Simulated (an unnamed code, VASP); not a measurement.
# Cross-check of CF (F-CC-F chair, 1 layer) between VASP and the unnamed code

One calculation is typed for both programs; each brings its own data sets. How far apart do they land? Of the first pair: The structure shown is the start of the unnamed-code relaxation below; VASP solves that cell, so the two are compared at the walk's first step.

Method: plane waves, with VASP 6.6.1 beside it; PBE, in the unnamed code.

## (1) The starting structure

The cell holds 4 atoms: 2 F and 2 C. Cell: a = 2.508 Å, b = 2.508 Å, c = 25.167 Å, α = 90.0°, β = 90.0°, γ = 120.0°. Vacuum lies along c.

## (2) the unnamed code: relaxation, PBE

The unnamed code runs on its default PAW (the set named soft_2) files.

The two programs are compared at the cell with which this relaxation starts, whose forces are those of its first step.

input.yaml reads:

```yaml
crystal:
  lattice:
    - [2.508, 0.0, 0.0]
    - [-1.254, 2.1719917127, 0.0]
    - [0.0, 0.0, 25.1666666667]
  atoms:
    - { symbol: F, position: [0.6666666667, 0.3333333333, 0.4370860927] }
    - { symbol: C, position: [0.6666666667, 0.3333333333, 0.4899337748] }
    - { symbol: C, position: [0.3333333333, 0.6666666667, 0.5100662252] }
    - { symbol: F, position: [0.3333333333, 0.6666666667, 0.5629139073] }
kpoints:
  mp_grid: { grid: [12, 12, 1] }
hamiltonian:
  xc: pbe
scf:
  occupations: { method: fermi_dirac, width: 0.05 }
  convergence: { dr2_threshold: 1.0e-08 }
efield:
  axis: 3
  dipole_correction: true
  ramp_position: 0.97
  ramp_width: 0.04
relax:
  f_tol: 0.01
  cell: { fix: [c, alpha, beta] }
output:
  write_potential: true
  write_density: true
  volumetric_format: npy
```

Run with:

```console
dft run input.yaml --threads 4 --pin off --max-ram 8192MiB --backend cpu --events-out ev --progress --plain --runs-dir out
```

Numbers of over 12 decimals in the logs are rounded to 6 here.

Log:

```text
Warning: relax.cell: scf.convergence.dr2_threshold = 1e-8 eV is looser than the 4e-10 eV advised for a relaxation that steers and ends on the stress (1e-10 eV for each atom of the cell: 4). What an SCF threshold leaves in a stress goes as its square root, and in the free energy as the threshold itself, and one threshold admits the most on a small cell: [figures from the program's tests cut] Set scf.convergence.dr2_threshold to 4e-10 eV or tighter. The threshold is an SCF's pass mark: one that does not reach it within its budget of iterations ends unconverged, or closes short of it on a stop that the run arms, and scf.convergence.dr2_threshold's page says what that costs each kind of run
Engine: dft, aarch64-unknown-linux-gnu
Pseudopotentials: kind: paw
Pseudopotential: F, paw, valence charge 7, recommended cutoff 420 eV (normal), F.paw
Pseudopotential: C, paw, valence charge 4, recommended cutoff 420 eV (normal), C.paw
Functional definition: PBE
  parameter kappa = 0.804
  parameter beta = 0.066725
  exchange = pbe_x(kappa = kappa, mu = beta*pi^2/3)
  correlation = pbe_c(beta = beta)
Crystal: 4 atoms, lattice volume = 137.092 Å³
Basis set: ecut = 420 eV, 2659 PW (Γ), exchange–correlation on 36×36×360 points (8 copies of the dense FFT grid, shifted against one another)
Bands: 15, of which v1, the nominal top of the filled ones, is band 11 counted from 1 (10 counted from 0)
Symmetry: 6 space group operations
k-points: 19 of 144 (time reversal used)
Non-local potential: F, projectors of the file, l = 0: 2, l = 1: 2, l = 2: 1
Non-local potential: C, projectors of the file, l = 0: 2, l = 1: 2, l = 2: 1
PAW form: soft (Blöchl's): semilocal exchange-correlation on the pseudo side does not see the compensation charge
PAW one-centre angular grid: F, 110 points (default); XC on 64 Gauss nodes
PAW one-centre angular grid: C, 110 points (default); XC on 64 Gauss nodes
Initial density: superposition of atomic densities (neutral atoms: chi_scale 0, normalization atom), corrected by the library's trained network
Initial wavefunctions: pseudopotential atomic-orbital guess
Functional: x = pbe(κ = 0.804, μ = 0.219515), c = pbe(β = 0.066725)
SCF iter   1: F=—  HF=-2116.093521 eV  |F-HF|=—  |Δ(HF+E_count)|=         —  Δρ=4.55e-3  dr2=1.27e-2  ethr=1.77e-3  p=-0.000 e·Å  D=-4.78e-6 V/Å  ΔV_dip=0.00 eV  dr2_dipole=3.62e-9  V_vac-E_F(+/−)=5.18/5.18 eV  ⟨swp⟩=8.4  Hψ=1967  notcnv=0
efield: sawtooth ramp at fractional position 0.9700 (set: `efield.ramp_position`, or a place that a band, a saddle search or an elastic batch's reference lends), width 0.0400; the density the first Hamiltonian is built on has a dipole p = -0.000 e·Å; the dipole correction subtracts the counter field D = -4.78e-6 V/Å, which shifts the + side's vacuum level by +0.00 eV against the − side's; the planar-averaged density in the ramp window peaks in size at 6.9e-6 e/Å³
preconditioner: auto → none  [insulator: Δε(μ)=3.284 eV  Ē_g=19.251 eV  σ=0.050 eV  W_gap=1.00  n_scr=16 (ndim 8)  ℏωp=14.9 eV  f_vac=0.765  D(μ)=0.00/eV (n_scr^D=0)  ε∞_Penn≈1.6]
SCF iter   2: F=—  HF=-2116.093230 eV  |F-HF|=—  |Δ(HF+E_count)|=   2.91e-4  Δρ=2.34e-3  dr2=3.70e-3  ethr=5.77e-5  p=0.000 e·Å  D=4.41e-5 V/Å  ΔV_dip=-0.00 eV  dr2_dipole=1.51e-8  V_vac-E_F(+/−)=5.39/5.39 eV  ⟨swp⟩=3.0  Hψ=770  notcnv=0
SCF iter   3: F=—  HF=-2116.093329 eV  |F-HF|=—  |Δ(HF+E_count)|=   9.86e-5  Δρ=1.02e-3  dr2=1.00e-3  ethr=1.68e-5  p=-0.000 e·Å  D=-5.65e-5 V/Å  ΔV_dip=0.00 eV  dr2_dipole=2.26e-8  V_vac-E_F(+/−)=5.39/5.39 eV  ⟨swp⟩=2.7  Hψ=531  notcnv=0
SCF iter   4: F=—  HF=-2116.093664 eV  |F-HF|=—  |Δ(HF+E_count)|=   3.35e-4  Δρ=8.59e-5  dr2=7.21e-6  ethr=4.56e-6  p=0.000 e·Å  D=5.42e-5 V/Å  ΔV_dip=-0.00 eV  dr2_dipole=2.85e-8  V_vac-E_F(+/−)=5.47/5.47 eV  ⟨swp⟩=3.4  Hψ=548  notcnv=0
SCF iter   5: F=—  HF=-2116.093709 eV  |F-HF|=—  |Δ(HF+E_count)|=   4.50e-5  Δρ=4.82e-5  dr2=3.92e-6  ethr=3.28e-8  p=-0.000 e·Å  D=-1.90e-4 V/Å  ΔV_dip=0.00 eV  dr2_dipole=2.97e-7  V_vac-E_F(+/−)=5.49/5.48 eV  ⟨swp⟩=3.2  Hψ=794  notcnv=0
SCF iter   6: F=—  HF=-2116.093710 eV  |F-HF|=—  |Δ(HF+E_count)|=   1.05e-6  Δρ=2.72e-5  dr2=1.16e-6  ethr=1.78e-8  p=0.000 e·Å  D=1.07e-4 V/Å  ΔV_dip=-0.00 eV  dr2_dipole=9.98e-8  V_vac-E_F(+/−)=5.48/5.49 eV  ⟨swp⟩=2.4  Hψ=493  notcnv=0
SCF iter   7: F=—  HF=-2116.093710 eV  |F-HF|=—  |Δ(HF+E_count)|=   7.18e-8  Δρ=1.12e-5  dr2=9.83e-8  ethr=5.29e-9  p=-0.000 e·Å  D=-1.04e-5 V/Å  ΔV_dip=0.00 eV  dr2_dipole=3.72e-10  V_vac-E_F(+/−)=5.49/5.49 eV  ⟨swp⟩=2.3  Hψ=417  notcnv=0
[...]
SCF iter   4: F=—  HF=-2116.314332 eV  |F-HF|=—  |Δ(HF+E_count)|=   8.62e-8  Δρ=5.09e-6  dr2=1.55e-8  ethr=3.43e-9  p=-0.000 e·Å  D=-1.14e-5 V/Å  ΔV_dip=0.00 eV  dr2_dipole=2.19e-10  V_vac-E_F(+/−)=6.08/6.08 eV  ⟨swp⟩=2.5  Hψ=458  notcnv=0
SCF iter   5: F=—  HF=-2116.314332 eV  |F-HF|=—  |Δ(HF+E_count)|=   1.33e-8  Δρ=2.33e-6  dr2=1.18e-8  ethr=4.55e-11  p=0.000 e·Å  D=5.77e-6 V/Å  ΔV_dip=-0.00 eV  dr2_dipole=1.44e-9  V_vac-E_F(+/−)=6.08/6.08 eV  ⟨swp⟩=9.3  Hψ=1939  notcnv=0
SCF iter   6: F=-2116.314332 eV  HF=-2116.314332 eV  |F-HF|=8.28e-10  |Δ(HF+E_count)|=   1.88e-9  Δρ=9.44e-7  dr2=1.34e-9  ethr=4.55e-11  p=-0.000 e·Å  D=-1.03e-5 V/Å  ΔV_dip=0.00 eV  dr2_dipole=1.41e-10  V_vac-E_F(+/−)=6.08/6.08 eV  ⟨swp⟩=9.2  Hψ=1826  notcnv=0
SCF 10 converged in 6 iterations: F = -2116.314332 eV  dr2 = 1.34e-9
relax step  10: F+E_penalty+E_count = -2116.31433173 eV  Δ(F+E_penalty+E_count) = +2.748e-4 eV  max|allowed force component| = 4.815e-4 eV/Å  Δτ_max = 0.0001 Å  P = -0.001 GPa  Ω = 148.033 Å³  energy of the carried Pulay correction = -3.052e-4 eV  fix = [c, alpha, beta]  reactions: c +0.002 GPa  (6 SCF iters, accepted)
iter 1 solved again at ethr=4.08e-7 eV; its pass at ethr=3.10e-3 eV (dr2=8.99e-5 eV) is discarded
SCF iter   1: F=—  HF=-2116.314609 eV  |F-HF|=—  |Δ(HF+E_count)|=         —  Δρ=7.65e-6  dr2=1.47e-8  ethr=4.08e-7  p=-0.000 e·Å  D=-1.03e-5 V/Å  ΔV_dip=0.00 eV  dr2_dipole=1.38e-10  V_vac-E_F(+/−)=6.08/6.08 eV  ⟨swp⟩=4.0  Hψ=2796  notcnv=0
efield: sawtooth ramp at fractional position 0.9700 (set: `efield.ramp_position`, or a place that a band, a saddle search or an elastic batch's reference lends), width 0.0400; the density the first Hamiltonian is built on has a dipole p = -0.000 e·Å; the dipole correction subtracts the counter field D = -1.03e-5 V/Å, which shifts the + side's vacuum level by +0.00 eV against the − side's; the planar-averaged density in the ramp window peaks in size at 1.2e-5 e/Å³
eigensolver tolerance schedule: the retry pair's looser diagonalisation over-reported the residual by 6131.35 of it (diagonalisation noise at 4.21 of the residual, at the tolerance the schedule requests for it); recorded, not acted on — ethr = c·dr2/N_el stays at c = 1.0e-1
preconditioner: auto → none  [insulator: Δε(μ)=3.209 eV  Ē_g=18.313 eV  σ=0.050 eV  W_gap=1.00  n_scr=14 (ndim 8)  ℏωp=14.3 eV  f_vac=0.767  D(μ)=0.00/eV (n_scr^D=0)  ε∞_Penn≈1.6]
SCF iter   2: F=—  HF=-2116.314617 eV  |F-HF|=—  |Δ(HF+E_count)|=   8.83e-6  Δρ=3.44e-6  dr2=4.91e-9  ethr=4.55e-11  p=-0.000 e·Å  D=-1.13e-6 V/Å  ΔV_dip=0.00 eV  dr2_dipole=2.68e-10  V_vac-E_F(+/−)=6.08/6.08 eV  ⟨swp⟩=12.2  Hψ=2700  notcnv=0
SCF iter   3: F=-2116.314617 eV  HF=-2116.314617 eV  |F-HF|=6.07e-9  |Δ(HF+E_count)|=   3.51e-9  Δρ=2.13e-6  dr2=6.95e-9  ethr=2.23e-11  p=-0.000 e·Å  D=-1.52e-5 V/Å  ΔV_dip=0.00 eV  dr2_dipole=7.28e-10  V_vac-E_F(+/−)=6.08/6.08 eV  ⟨swp⟩=6.5  Hψ=1925  notcnv=0
SCF 11 converged in 3 iterations: F = -2116.314617 eV  dr2 = 6.95e-9
relax step  11: F+E_penalty+E_count = -2116.31461741 eV  Δ(F+E_penalty+E_count) = -2.857e-4 eV  max|allowed force component| = 6.357e-4 eV/Å  Δτ_max = 0.0000 Å  P = -0.000 GPa  Ω = 148.033 Å³  fix = [c, alpha, beta]  reactions: c +0.001 GPa  stress off target by 5.18e-4 GPa on what of the cell is left free  SCF on the basis re-selected at this cell (its energy is not comparable with the rows above)  (3 SCF iters)
basis re-selected at this cell: Δ(F+E_penalty+E_count) = -2.857e-4 eV, ΔP = +0.001 GPa vs the last step (what re-selecting the basis moved, of the pressure what is left beyond the Pulay correction that the steps carried, after the strain that the cell walked since its last selection, with what the two solves' SCF thresholds leave and, on support functions, any second-order correction that the steps lacked; it is no m [...]
WARN: The output density's exchange-correlation potential varies sharply where the density is thin. Do not read a vacuum level from v_tot or v_xc, or from such a field of the output density. On a cell that repeats whose density bears no net charge and no dipole along the vacuum's axis use v_es (v_loc + v_h of the components); under efield.dipole_correction with no amplitude use v_es + v_field, which holds any externa [...]
SCF converged after 3 iterations
Free energy (F): -2116.314617 eV
Harris-Foulkes:  -2116.314617 eV  (|F-HF|=6.07e-9)
Internal energy: -2116.314617 eV  (E = F + TS)
E sigma→0 (E₀):  -2116.314617 eV
Fermi energy:    -3.205703 eV
Dipole field:    D = 0.000027 V/Å  (p = 0.000022 e·Å, saw-weighted, corrected)
Work function:   Φ+ = 6.0788 eV   Φ− = 6.0795 eV
Levels:          The Fermi level and band energies are counted from a zero that moves with the ramp; work functions are not
--- Per-component energies (eV) ---
  E_band       = -318.744005
  E_kinetic    = 590.981488
  E_local      = -21943.169278  (includes V_loc(G=0)·N_el)
  E_nonlocal   = 199.439410
  E_hartree    = 10649.970139
  E_xc         = -253.945225
  E_vxc        = -321.500057  (∫ρ·V_xc dr)
  E_paw        = -598.676710  (= ΣΔE_a)
  E_vpaw       = -144.439926  (= ΣTr[D̂ρ^β])
  E_aug_tail   = 0.004136  (compensation charges beyond the density's cutoff)
  E_efield     = 0.000000  (sawtooth field / dipole correction)
  E_vefield    = -0.000149  (∫n·V_field dr)
  E_ewald      = 9239.081422
  E_smearing   = -0.000000  (= −TS)
  E_closure    = 0.000000  (closes the sum)
  Σ components = -2116.314617   (vs F -2116.314617, Δ=0.00e0)
--- Forces (eV/Å), atoms counted from 1 ---
  atom   1  F      0.00000000    -0.00000000    -0.00014289
  atom   2  C      0.00000000     0.00000000    -0.00045259
  atom   3  C      0.00000000    -0.00000000     0.00063935
  atom   4  F      0.00000000     0.00000000    -0.00002925
  max |Σ_I F_I| component: 1.46e-5 eV/Å
--- Stress (GPa, compression-positive) ---
       -0.000518       0.000000       0.000000
        0.000000      -0.000518       0.000000
        0.000000       0.000000       0.000731
  P = ⅓ Tr σ = -0.0001 GPa (-0.001 kbar)
--- Band table (eV; the first three rows and the last of 19) ---
  k-point 0: bands = [... 7 lower, -7.9459, -7.9459, -4.8301, -4.8301, -1.6211, 2.5349, 2.5349, 2.5672]
  k-point 1: bands = [... 7 lower, -8.0651, -7.9708, -5.2912, -4.9945, -1.2522, 2.5568, 2.7937, 2.9470]
  k-point 2: bands = [... 7 lower, -8.3811, -8.0473, -6.2604, -5.3561, -0.5645, 2.6753, 3.3647, 3.6251]
  k-point 18: bands = [... 7 lower, -9.8497, -8.4827, -8.4826, -7.8041, 4.1150, 4.1150, 6.1334, 7.5659]
--- Relaxed structure (8 steps of the walk, 8 accepted, 3 SCFs on fresh bases) ---
  F+E_penalty+E_count = -2116.31461741 eV   max|allowed force component| = 6.357e-4 eV/Å   (the final SCF, on the basis selected at the relaxed cell)
  cell:  # Å, volume = 148.0327 Å³
    - [2.606157, 0, 0]
    - [-1.303079, 2.256999, 0]
    - [0, 0, 25.1666666667]
  atoms:
    - { symbol: F, position: [0.666667, 0.333333, 0.435703] }
    - { symbol: C, position: [0.666667, 0.333333, 0.490214] }
    - { symbol: C, position: [0.333333, 0.666667, 0.509786] }
    - { symbol: F, position: [0.333333, 0.666667, 0.564297] }
```

It took 12 s on 4 threads of Arm Neoverse V2, shared host; peak memory 0.39 GiB.

Reading the cycles: dr2 is the Hartree energy of the density residual (eV), the measure of convergence; HF is the Harris–Foulkes estimate of the energy, which meets the free energy F at convergence.

(Continued in part 2 of 2.)

[Lines on the potential files, build, host, timing and source positions are cut from VASP's logs without a mark.]

[Logs are printed without paths, hosts, clocks, repeated set-up lines and the standing remarks that a program may print on its own settings, such as how far it seeks lower states.]

[Hosts, paths, dates, database ids (printed as entryN), source tags and the programs' standing remarks are cut or masked in the printed files.]

[VASP runs that did not converge can be left out without a line of their own.]
